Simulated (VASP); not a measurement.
Computed with r2SCAN meta-GGA, VASP's PBE PAW potentials (set 64) (plane waves; VASP).

Input for VASP

### INCAR
```
# general
SYSTEM  = TiO
PREC    = Accurate
ENCUT   = 520
LREAL   = F   # projection in real space or not
LASPH   = T

# electronic loop
EDIFF   = 1E-6
NELM    = 100   # most electronic steps
ALGO    = Normal   # blocked Davidson
LMAXMIX = 4
LMIXTAU = T

# smearing
ISMEAR  = 1   # Methfessel-Paxton
SIGMA   = 0.1   # width (eV)

# functional
METAGGA = R2SCAN

# ions
IBRION  = 2
NSW     = 60   # most ionic steps
ISIF    = 3
EDIFFG  = -0.01   # ionic stop

# output
LWAVE   = F
LCHARG  = F
```

KPOINTS:
```
Automatic
0
Gamma
 12 12 12
0 0 0
```

POSCAR:
```
TiO
1
   -0.0000000000     2.3090299829     2.3090299829
    2.3090299829     0.0000000000     2.3090299829
    2.3090299829     2.3090299829     0.0000000000
Ti O
1 1
Direct
  0.0000000000   1.0000000000   0.0000000000
  0.2500000000   0.2500000000   0.2500000000
```

POTCAR, in this order: Ti_sv O (PBE.64 set). Program: vasp_std.

The resulting files:

**OUTCAR**
```
 ion  position               nearest neighbor table
   1  0.000  0.000  0.000-   2 2.00   2 2.00   2 2.00   2 2.00
   2  0.250  0.250  0.250-   1 2.00   1 2.00   1 2.00   1 2.00
  LATTYP: Found a face centered cubic cell.
 ALAT       =     4.6180599658
 Subroutine PRICEL returns:
 Original cell was already a primitive cell.
 Subroutine GETGRP returns: Found 24 space group operations
The static configuration has the point symmetry T_d .
The dynamic configuration has the point symmetry T_d .
 Subroutine INISYM returns: Found 24 space group operations
 Subroutine IBZKPT returns following result:
 Found     72 irreducible k-points:

 Following reciprocal coordinates:
            Coordinates               Weight
  0.000000  0.000000  0.000000      1.000000
  0.083333  0.000000  0.000000      8.000000
  0.166667  0.000000  0.000000      8.000000
  0.250000  0.000000  0.000000      8.000000
  0.333333  0.000000  0.000000      8.000000
  0.416667  0.000000  0.000000      8.000000
  0.500000  0.000000  0.000000      4.000000
  0.083333  0.083333  0.000000      6.000000
  0.166667  0.083333  0.000000     24.000000
...
```

OSZICAR:
```
       N       E                     dE             d eps       ncg     rms          rms(c)
DAV:   1     0.170716161412E+03    0.17072E+03   -0.99143E+03  1872   0.165E+03
DAV:   2    -0.162255923226E+02   -0.18694E+03   -0.18135E+03  1985   0.435E+02
DAV:   3    -0.322187684446E+02   -0.15993E+02   -0.15747E+02  2306   0.130E+02
DAV:   4    -0.331273906983E+02   -0.90862E+00   -0.90781E+00  2615   0.283E+01
DAV:   5    -0.331493358627E+02   -0.21945E-01   -0.21940E-01  2430   0.382E+00    0.167E+01
DAV:   6    -0.236753210425E+02    0.94740E+01   -0.33527E+01  2780   0.842E+01    0.481E+00
DAV:   7    -0.235909043562E+02    0.84417E-01   -0.41190E+00  2098   0.238E+01    0.381E+00
DAV:   8    -0.236172568512E+02   -0.26352E-01   -0.29366E-01  2050   0.531E+00    0.230E+00
DAV:   9    -0.236048820603E+02    0.12375E-01   -0.11683E-01  1887   0.400E+00    0.471E-01
DAV:  10    -0.236179297695E+02   -0.13048E-01   -0.13783E-01  2178   0.353E+00    0.343E-01
DAV:  11    -0.236355553583E+02   -0.17626E-01   -0.15316E-02  2078   0.113E+00    0.140E-01
DAV:  12    -0.236408841959E+02   -0.53288E-02   -0.55661E-03  1932   0.780E-01    0.650E-02
DAV:  13    -0.236406030053E+02    0.28119E-03   -0.47708E-04  1997   0.307E-01    0.328E-02
DAV:  14    -0.236408475614E+02   -0.24456E-03   -0.65172E-04  1877   0.269E-01    0.110E-02
DAV:  15    -0.236408900442E+02   -0.42483E-04   -0.83774E-05  2287   0.104E-01    0.642E-03
DAV:  16    -0.236409020580E+02   -0.12014E-04   -0.10471E-05  2084   0.373E-02    0.209E-03
DAV:  17    -0.236408994601E+02    0.25979E-05   -0.36905E-06  1996   0.210E-02    0.161E-03
DAV:  18    -0.236409009125E+02   -0.14524E-05   -0.84427E-07  1091   0.117E-02    0.103E-03
DAV:  19    -0.236409005860E+02    0.32657E-06   -0.23981E-07   971   0.511E-03
   1 F= -.23640901E+02 E0= -.23640623E+02  d E =-.236409E+02
```

### OUTCAR
```
------------------------ aborting loop because EDIFF is reached ----------------------------------------
  FORCE on cell =-STRESS in cart. coord.  units (eV):
  Direction    XX          YY          ZZ          XY          YZ          ZX
  --------------------------------------------------------------------------------------
  Total       -0.0131469     -0.0131469     -0.0131469     -0.0000000      0.0000000     -0.0000000
  in kB       -0.8554930     -0.8554930     -0.8554930     -0.0000000      0.0000000     -0.0000000
  external PRESSURE =      -0.8554930 kB  Pullay stress =       0.0000000 kB
  volume of cell :       24.62
      direct lattice vectors                 reciprocal lattice vectors
     0.000000000  2.309029983  2.309029983    -0.216541147  0.216541147  0.216541147
     2.309029983  0.000000000  2.309029983     0.216541147 -0.216541147  0.216541147
     2.309029983  2.309029983  0.000000000     0.216541147  0.216541147 -0.216541147
 POSITION                                       TOTAL-FORCE (eV/Angst)
 -----------------------------------------------------------------------------------
      0.00000      0.00000      0.00000         0.000000     -0.000000     -0.000000
      1.15451      1.15451      1.15451        -0.000000      0.000000      0.000000
 -----------------------------------------------------------------------------------
    total drift:                                0.000000      0.000000      0.000000
  FREE ENERGIE OF THE ION-ELECTRON SYSTEM (eV)
  ---------------------------------------------------
  free  energy   TOTEN  =       -23.6409005860 eV

  energy  without entropy=      -23.6400686853  energy(sigma->0) =      -23.64062329

 reached required accuracy - stopping structural energy minimisation
```
(Selected blocks of OUTCAR.)

File OUTCAR:
```
 val. band max:        8.9007582740   @ k =  -0.4167   0.3333   0.1667

 cond. band min:       8.9067327139   @ k =  -0.2500   0.1667   0.0000


 Fermi energy:         8.9043243334

 k-point     1 :       0.0000    0.0000    0.0000
  band No.  band energies     occupation
      1     -51.6811      2.00000
      2     -26.7921      2.00000
      3     -26.7920      2.00000
      4     -26.7920      2.00000
      5     -13.9609      2.00000
      6       1.1086      2.00000
      7       1.1086      2.00000
      8       1.1086      2.00000
      9       7.5982      2.00000
     10       9.4269     -0.00000
     11       9.4269     -0.00000
     12      12.1321      0.00000
     13      12.1321      0.00000

 k-point     2 :       0.0833    0.0000    0.0000
  band No.  band energies     occupation
      1     -51.6785      2.00000
      2     -26.8187      2.00000
      3     -26.7951      2.00000
      4     -26.7951      2.00000
      5     -13.9188      2.00000
      6       1.0116      2.00000
      7       1.1404      2.00000
      8       1.1404      2.00000
      9       7.9061      2.00000
     10       9.3747     -0.00000
     11       9.3747     -0.00000
     12      12.0047      0.00000
     13      12.1467      0.00000

 k-point     3 :       0.1667    0.0000    0.0000
  band No.  band energies     occupation
      1     -51.6713      2.00000
      2     -26.8906      2.00000
      3     -26.8033      2.00000
      4     -26.8033      2.00000
      5     -13.8061      2.00000
      6       0.8110      2.00000
      7       1.2249      2.00000
      8       1.2249      2.00000
      9       8.6524      2.00212
     10       9.2769     -0.00000
     11       9.2769     -0.00000
     12      11.7310      0.00000
     13      12.1363      0.00000

 k-point     4 :       0.2500    0.0000    0.0000
  band No.  band energies     occupation
      1     -51.6614      2.00000
      2     -26.9870      2.00000
      3     -26.8145      2.00000
...
```

The structure was generated: TiO was put into the zinc blende type (F-43m), which need not be its known phase. It was relaxed first, which changed the volume by -31 %. The start is the result of an earlier pass. The run is without spin polarization, so magnetic states, which may lie lower for Ti²⁺, were not tried.
